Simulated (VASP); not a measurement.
# SbP in VASP: notebook

Runs on SbP. Level: PBE+D3(BJ). Tasks: single point.

Program: VASP 6.6.1. These are calculated values, not measurements. Logs are shortened: lines on timing, memory, paths and dates and some standing lists are left out, and cuts for length are marked.

### Step 1. Starting point

The cell holds a slab with vacuum, 2 atoms: a = 3.696 Å, b = 3.696 Å, c = 28.000 Å, α = 90.00°, β = 90.00°, γ = 120.00°.

The cell was built by a generator and needn't be a form met in nature.

### Step 2. Single point, PBE+D3(BJ)

INCAR

```
ALGO = Fast
DIPOL = 0.5 0.5 0.500
EDIFF = 1E-6
ENCUT = 520
GGA = PE
IDIPOL = 3
ISIF = 2
ISMEAR = 0
IVDW = 12
LASPH = T
LCHARG = F
LDIPOL = T
LREAL = F
LWAVE = F
NBANDS = 12
NELM = 100
PREC = Accurate
SIGMA = 0.02
```

KPOINTS

```
k-points
0
Gamma
  9 9 1
```

POSCAR

```
SbP
1.0
    3.6961359909      0.0000000000      0.0000000000
   -1.8480679954      3.2009476640      0.0000000000
    0.0000000000      0.0000000000     28.0000000000
P Sb
1 1
Direct
    0.3333333333      0.6666666667      0.5257602255
    0.6666666667      0.3333333333      0.4742397745
```

Potentials or basis: VASP PAW PBE potentials, release 64 (P, Sb).

Started as:

```bash
cat potpaw_PBE.64/P/POTCAR potpaw_PBE.64/Sb/POTCAR > POTCAR
mpirun -np 1 vasp_std > vasp.out
```

OUTCAR:

```text
EDIFF = 1E-6
   ENCUT = 520
   GGA = PE
   ISIF = 2
   ISMEAR = 0
   IVDW = 12
   LASPH = T
   LREAL = F
   NELM = 100
   PREC = Accurate
 IVDW          = 12

 ion  position               nearest neighbor table
   1  0.333  0.667  0.526-   2 2.58   2 2.58   2 2.58
   2  0.667  0.333  0.474-   1 2.58   1 2.58   1 2.58

  LATTYP: Found a hexagonal cell.
 ALAT       =     3.6961359909
 C/A-ratio  =     7.5754788430

  Lattice vectors:

 A1 = (   3.6961359909,   0.0000000000,   0.0000000000)
 A2 = (  -1.8480679954,   3.2009476640,   0.0000000000)
 A3 = (   0.0000000000,   0.0000000000,  28.0000000000)

Analysis of symmetry for initial positions (statically):
=====================================================================
 Subroutine PRICEL returns:
 Original cell was already a primitive cell.

 Routine SETGRP: Setting up the symmetry group for a
 hexagonal supercell.

 Subroutine GETGRP returns: Found  6 space group operations
 (whereof  6 operations were pure point group operations)
 out of a pool of 24 trial point group operations.

The static configuration has the point symmetry C_3v.

Analysis of symmetry for dynamics (positions and initial velocities):
=====================================================================
 Subroutine PRICEL returns:
 Original cell was already a primitive cell.

 Routine SETGRP: Setting up the symmetry group for a
 hexagonal supercell.

 Subroutine GETGRP returns: Found  6 space group operations
 (whereof  6 operations were pure point group operations)
 out of a pool of 24 trial point group operations.

The dynamic configuration has the point symmetry C_3v.

 Subroutine INISYM returns: Found  6 space group operations
 (whereof  6 operations are pure point group operations),
 and found     1 'primitive' translations

----------------------------------------------------------------------------------------

                                     Primitive cell

  volume of cell :     331.2719

  direct lattice vectors                    reciprocal lattice vectors
     3.696135991  0.000000000  0.000000000     0.270552816  0.156203741  0.000000000
    -1.848067995  3.200947664  0.000000000     0.000000000  0.312407482  0.000000000
     0.000000000  0.000000000 28.000000000     0.000000000  0.000000000  0.035714286

  length of vectors
     3.696135991  3.696135991 28.000000000     0.312407482  0.312407482  0.035714286

  position of ions in fractional coordinates (direct lattice)
     0.333333333  0.666666667  0.525760226
     0.666666667  0.333333333  0.474239774

  ion indices of the primitive-cell ions
   primitive index   ion index
                 1           1
                 2           2

----------------------------------------------------------------------------------------

 KPOINTS: k-points

Automatic generation of k-mesh.
 Grid dimensions read from file:
 generate k-points for:    9    9    1

 Generating k-lattice:

  Cartesian coordinates                     Fractional coordinates (reciprocal lattice)
     0.030061424  0.017355971  0.000000000     0.111111111 -0.000000000  0.000000000
     0.000000000  0.034711942  0.000000000     0.000000000  0.111111111  0.000000000
     0.000000000  0.000000000  0.035714286     0.000000000  0.000000000  1.000000000

  Length of vectors
     0.034711942  0.034711942  0.035714286

  Shift w.r.t. Gamma in fractional coordinates (k-lattice)
     0.000000000  0.000000000  0.000000000

 Subroutine IBZKPT returns following result:
 ===========================================

 Found     12 irreducible k-points:

 Following reciprocal coordinates:
            Coordinates               Weight
  0.000000  0.000000  0.000000      1.000000
  0.111111  0.000000  0.000000      6.000000
  0.222222  0.000000  0.000000      6.000000
  0.333333  0.000000  0.000000      6.000000
  0.444444  0.000000  0.000000      6.000000
  0.111111  0.111111  0.000000      6.000000
  0.222222  0.111111  0.000000     12.000000
  0.333333  0.111111  0.000000     12.000000
  0.444444  0.111111  0.000000      6.000000
  0.222222  0.222222  0.000000      6.000000
  0.333333  0.222222  0.000000     12.000000
  0.333333  0.333333  0.000000      2.000000
   k-points           NKPTS =     12   k-points in BZ     NKDIM =     12   number of bands    NBANDS=     12
   number of dos      NEDOS =    301   number of ions     NIONS =      2
   total plane-waves  NPLWV = 164640
   dimension x,y,z NGX =    28 NGY =   28 NGZ =  210
   dimension x,y,z NGXF=    56 NGYF=   56 NGZF=  420
   ions per type =               1   1
   NGX,Y,Z   is equivalent  to a cutoff of  12.59, 12.59, 12.47 a.u.
   NGXF,Y,Z  is equivalent  to a cutoff of  25.19, 25.19, 24.94 a.u.
 SYSTEM =  unknown system
   PREC   = accura    normal or accurate (medium, high low for compatibility)
   ISTART =      0    job   : 0-new  1-cont  2-samecut
   ICHARG =      2    charge: 1-file 2-atom 10-const
   ISPIN  =      1    spin polarized calculation?
   LNONCOLLINEAR =      F non collinear calculations
   LSORBIT =      F    spin-orbit coupling
   LASPH  =      T    aspherical Exc in radial PAW
   ENCUT  =  520.0 eV  38.22 Ry    6.18 a.u.   6.87  6.87 52.06*2*pi/ulx,y,z
   NELM   =    100;   NELMIN=  2; NELMDL= -5     # of ELM steps
   EDIFF  = 0.1E-05   stopping-criterion for ELM
   LREAL  =      F    real-space projection
   EDIFFG = 0.1E-04   stopping-criterion for IOM
   NSW    =      0    number of steps for IOM
   IBRION =     -1    ionic relax: 0-MD 1-quasi-New 2-CG
   NFREE  =      0    steps in history (QN), initial steepest desc. (CG)
   ISIF   =      2    stress and relaxation
   ISYM   =      2    0-nonsym 1-usesym 2-fastsym
   POTIM  = 0.5000    time-step for ionic-motion
   TEBEG  =    0.0;   TEEND  =   0.0 temperature during run
   PSTRESS=    0.0 pullay stress
   NELECT =      10.0000    total number of electrons
   NUPDOWN=      -1.0000    fix difference up-down
   EMIN   =  10.00;   EMAX   =-10.00  energy-range for DOS
   EFERMI =   0.00;   METHOD = LEGACY
   ISMEAR =     0;   SIGMA  =   0.02  broadening in eV -4-tet -1-fermi 0-gaus
   EFERMI_NEDOS =   21; number of points for ismear=-14 and -15
   IALGO  =     68    algorithm
   IMIX   =      4    mixing-type and parameters
     AMIX     =   0.40;   BMIX     =  1.00
     AMIX_MAG =   1.60;   BMIX_MAG =  1.00
  volume/ion in A,a.u.               =     165.64      1117.77
  Fermi-wavevector in a.u.,A,eV,Ry     =   0.509738  0.963264  3.535234  0.259832
  Thomas-Fermi vector in A             =   1.522395
   LORBIT       =      0    0 simple, 1 ext, 2 COOP (PROOUT), +10 PAW based schemes
   GGA     = PE    functional components
   LHFCALC =     F    Hartree Fock is set to
   AEXX    =    0.0000 exact exchange contribution
   IVDW    =    12    specifies the selected vdW correction
   LEPSILON=     F    determine dielectric tensor
   LRPA    =     F    only Hartree local field effects (RPA)
 non-spin polarized calculation
 RMM-DIIS sequential band-by-band and
 Gauss-broadening in eV      SIGMA  =   0.02
  energy-cutoff  :      520.00
  volume of cell :      331.27
 maximum number of plane-waves:      8949
 NGX is ok and might be reduce to    28
   NGX = 13   NGY = 13   NGZ =105

 number of electron      10.0000000 magnetization

 dipolmoment           0.000000      0.000000     -0.000004 electrons x Angstroem

 number of electron       9.9999999 magnetization

 dipolmoment           0.000000      0.000000      0.050089 electrons x Angstroem

 Free energy of the ion-electron system (eV)
  ---------------------------------------------------
  ext. energy  EPLUGINS =         0.00000000
  ---------------------------------------------------
  free energy    TOTEN  =        -9.22828957 eV

  energy without entropy =       -9.22828957  energy(sigma->0) =       -9.22828957

 E-fermi :  -3.6983     XC(G=0):  -1.9460

 val. band max:       -3.8098066470   @ k =   0.0000   0.0000   0.0000
 cond. band min:      -2.1400594111   @ k =   0.3333   0.0000   0.0000
 fundamental gap:      1.6697472359
 Fermi energy:        -3.6982775654

 k-point     1 :       0.0000    0.0000    0.0000
  band No.  band energies     occupation
      1     -16.2281      2.00000
      2     -10.0644      2.00000
      3      -4.2908      2.00000
      4      -3.8098      2.00000
      5      -3.8098      2.00000
      6      -1.3881      0.00000
      7      -0.0946      0.00000
      8      -0.0946      0.00000
      9       0.8488      0.00000
     10       1.4788      0.00000
     11       1.7374      0.00000
     12       2.1239      0.00000

 k-point     2 :       0.1111    0.0000    0.0000
  band No.  band energies     occupation
      1     -16.0667      2.00000
      2     -10.0115      2.00000
      3      -4.9646      2.00000
      4      -4.2115      2.00000
      5      -4.1123      2.00000
      6      -0.9675      0.00000
      7      -0.0711      0.00000
      8       0.2084      0.00000
      9       1.0775      0.00000
     10       1.6649      0.00000
     11       1.8983      0.00000
     12       2.3076      0.00000

 k-point     3 :       0.2222    0.0000    0.0000
  band No.  band energies     occupation
      1     -15.5909      2.00000
      2     -10.0106      2.00000
      3      -6.5285      2.00000
      4      -4.7033      2.00000
      5      -4.0853      2.00000
      6      -1.7440      0.00000
      7       0.4892      0.00000
      8       0.6402      0.00000
      9       1.5673      0.00000
     10       2.1687      0.00000
     11       2.4049      0.00000
     12       2.8396      0.00000

 k-point     4 :       0.3333    0.0000    0.0000
  band No.  band energies     occupation
      1     -14.8412      2.00000
      2     -10.5920      2.00000
      3      -7.1911      2.00000
      4      -5.2162      2.00000
      5      -4.3477      2.00000
      6      -2.1401      0.00000
      7      -0.0767      0.00000
      8       0.7481      0.00000
      9       2.2081      0.00000
     10       2.8255      0.00000
     11       3.0779      0.00000
     12       3.6034      0.00000

 k-point     5 :       0.4444    0.0000    0.0000
  band No.  band energies     occupation
      1     -14.0075      2.00000
      2     -11.6040      2.00000
      3      -6.9528      2.00000
      4      -5.4983      2.00000
      5      -5.0029      2.00000
      6      -1.9699      0.00000
      7      -0.6032      0.00000
      8       0.7014      0.00000
      9       2.1245      0.00000
     10       3.6045      0.00000
     11       4.2995      0.00000
     12       4.5163      0.00000

 k-point     6 :       0.1111    0.1111    0.0000
  band No.  band energies     occupation
      1     -15.7477      2.00000
      2      -9.9766      2.00000
      3      -6.0464      2.00000
      4      -4.8335      2.00000
      5      -4.0976      2.00000
      6      -0.9183      0.00000
      7      -0.1627      0.00000
      8       0.7069      0.00000
      9       1.5043      0.00000
     10       2.0203      0.00000
     11       2.1910      0.00000
     12       2.6764      0.00000

 k-point     7 :       0.2222    0.1111    0.0000
  band No.  band energies     occupation
      1     -15.1300      2.00000
      2     -10.2505      2.00000
      3      -6.9453      2.00000
      4      -5.6706      2.00000
      5      -4.0998      2.00000
      6      -1.4132      0.00000
      7       0.1228      0.00000
      8       0.6097      0.00000
      9       1.9825      0.00000
     10       2.6791      0.00000
     11       2.7888      0.00000
     12       3.2938      0.00000

 k-point     8 :       0.3333    0.1111    0.0000
  band No.  band energies     occupation
      1     -14.2939      2.00000
      2     -11.1496      2.00000
      3      -7.0733      2.00000
      4      -6.0570      2.00000
      5      -4.5955      2.00000
      6      -1.5379      0.00000
      7      -0.1678      0.00000
      8       0.3307      0.00000
      9       2.4856      0.00000
     10       3.2152      0.00000
     11       3.7895      0.00000
     12       4.1716      0.00000

 k-point     9 :       0.4444    0.1111    0.0000
  band No.  band energies     occupation
      1     -13.7062      2.00000
      2     -11.8437      2.00000
      3      -7.0039      2.00000
      4      -5.9427      2.00000
      5      -5.1215      2.00000
      6      -1.4049      0.00000
      7      -0.4605      0.00000
      8       0.3370      0.00000
      9       2.2247      0.00000
     10       4.3347      0.00000
     11       4.5307      0.00000
     12       5.0324      0.00000

 k-point    10 :       0.2222    0.2222    0.0000
  band No.  band energies     occupation
      1     -14.4043      2.00000
      2     -10.8997      2.00000
      3      -6.9282      2.00000
      4      -6.7077      2.00000
      5      -4.3645      2.00000
      6      -1.1283      0.00000
      7      -0.5113      0.00000
      8       1.0618      0.00000
      9       2.6201      0.00000
     10       3.1911      0.00000
     11       3.6502      0.00000
     12       3.8674      0.00000

 k-point    11 :       0.3333    0.2222    0.0000
  band No.  band energies     occupation
      1     -13.5772      2.00000
      2     -11.7676      2.00000
      3      -7.5434      2.00000
      4      -6.1639      2.00000
      5      -4.9547      2.00000
      6      -1.5965      0.00000
      7      -0.0593      0.00000
      8       0.8505      0.00000
      9       3.0010      0.00000
     10       4.0677      0.00000
     11       4.3739      0.00000
     12       4.9254      0.00000

 k-point    12 :       0.3333    0.3333    0.0000
  band No.  band energies     occupation
      1     -13.0607      2.00000
      2     -12.2111      2.00000
      3      -7.9575      2.00000
      4      -5.7181      2.00000
      5      -5.3118      2.00000
      6      -1.9725      0.00000
      7       0.2308      0.00000
      8       1.1086      0.00000
      9       3.8211      0.00000
     10       4.2152      0.00000
     11       4.6911      0.00000
     12       5.0645      0.00000

------------------------ aborting loop because EDIFF is reached ----------------------------------------

 vacuum level on the upper side and lower side of the slab       (xc-potential included)         0.368        -0.383

 Edisp (eV)   -0.44451

 E8    (eV) :    -0.2040

  FORCE on cell =-STRESS in cart. coord.  units (eV):
  Direction    XX          YY          ZZ          XY          YZ          ZX
  --------------------------------------------------------------------------------------
  -------------------------------------------------------------------------------------
  Total      -0.00110    -0.00110     0.06702    -0.00000     0.00000    -0.00000
  in kB      -0.00534    -0.00534     0.32416    -0.00000     0.00000    -0.00000
  external pressure =        0.10 kB  Pullay stress =        0.00 kB

 VOLUME and BASIS-vectors are now :
 -----------------------------------------------------------------------------
  energy-cutoff  :      520.00
  volume of cell :      331.27
      direct lattice vectors                 reciprocal lattice vectors
     3.696135991  0.000000000  0.000000000     0.270552816  0.156203741  0.000000000
    -1.848067995  3.200947664  0.000000000     0.000000000  0.312407482  0.000000000
     0.000000000  0.000000000 28.000000000     0.000000000  0.000000000  0.035714286

 POSITION                                       TOTAL-FORCE (eV/Angst)
 -----------------------------------------------------------------------------------
     -0.00000      2.13397     14.72129        -0.000000     -0.000000      0.049613
      1.84807      1.06698     13.27871         0.000000      0.000000     -0.049613
 -----------------------------------------------------------------------------------
    total drift:                               -0.000000     -0.000000     -0.000599

  FREE ENERGIE OF THE ION-ELECTRON SYSTEM (eV)
  ---------------------------------------------------
  free  energy   TOTEN  =        -9.6727966670 eV

  energy  without entropy=       -9.6727966670  energy(sigma->0) =       -9.67279667

 vacuum level on the upper side and lower side of the slab         2.074         1.309
```

It took 79 s on 1 thread of Intel Xeon Platinum 8259CL at 2.50GHz (Skylake/Cascade Lake), shared host; peak memory 0.43 GiB.

Results:

- Free energy: -9.6728 eV
- Largest force: 0.050 eV/Å
- Band gap on the k mesh: 1.67 eV, indirect (least direct gap 2.21 eV)
- Dispersion energy per atom: -0.222 eV

Forces on the atoms (eV/Å):
```
P    0.000  0.000  0.050
Sb   0.000  0.000 -0.050
```

Caveat: spin-orbit coupling is left out, which moves the levels of the heavy elements.

### Step 3. Single point, PBE+D3(BJ)

This run uses another cell than the first one, of 166.12 Å³/atom, 1.003 times its volume.

INCAR

```
PREC     = Accurate       # precision mode
ENCUT    = 520            # plane-wave cutoff, eV
EDIFF    = 1E-6           # SCF threshold, eV
ISMEAR   = 0              # smearing method
SIGMA    = 0.02           # smearing width, eV
LREAL    = False          # projectors in reciprocal space
LASPH    = True           # aspherical terms in the spheres
NELM     = 100            # most SCF steps
ALGO     = Fast           # electronic algorithm
ISIF     = 2              # what is computed and relaxed
LWAVE    = False          # write WAVECAR
LCHARG   = False          # write CHGCAR
LDIPOL   = True         
IDIPOL   = 3            
DIPOL    = 0.5 0.5 0.500
GGA      = PE             # functional
IVDW     = 12             # dispersion correction
NBANDS   = 12             # bands
```

KPOINTS

```
Automatic mesh
0
Gamma
  9 9 1
```

POSCAR

```
SbP
1.0
    3.7014796771      0.0000000000      0.0000000000
   -1.8507398385      3.2055754319      0.0000000000
    0.0000000000      0.0000000000     28.0000000000
P Sb
1 1
Direct
    0.3333333333      0.6666666667      0.5256988469
    0.6666666667      0.3333333333      0.4743011531
```

Potentials or basis: VASP PAW PBE potentials, release 64 (P, Sb).

Started as:

```bash
cat potpaw_PBE.64/P/POTCAR potpaw_PBE.64/Sb/POTCAR > POTCAR
mpirun -np 1 vasp_std > vasp.out
```

It took 1.8 min on 1 thread of Intel Xeon Platinum 8259CL at 2.50GHz (Skylake/Cascade Lake), shared host; peak memory 0.42 GiB.

It converged, with:

| Item | Value |
| --- | --- |
| Free energy | -9.6725 eV |
| Largest force | 0.070 eV/Å |
| Band gap on the k mesh | 1.69 eV, indirect (least direct gap 2.20 eV) |
| Dispersion energy per atom | -0.222 eV |

Forces in eV/Å, atoms in the order of the input:
```
P    0.000  0.000  0.070
Sb   0.000  0.000 -0.070
```

Levels at points of the mesh, in eV from the valence-band top:
| k point | band 1 | band 2 | band 3 | band 4 | band 5 | band 6 | band 7 | band 8 | band 9 | band 10 |
| --- | --- | --- | --- | --- | --- | --- | --- | --- | --- | --- |
| (0.00, 0.00, 0.00) | -12.39 | -6.22 | -0.44 | 0.00 | 0.00 | 2.41 | 3.72 | 3.72 | 4.68 | 5.31 |

Caveat: spin-orbit coupling is left out, which moves the levels of the heavy elements.
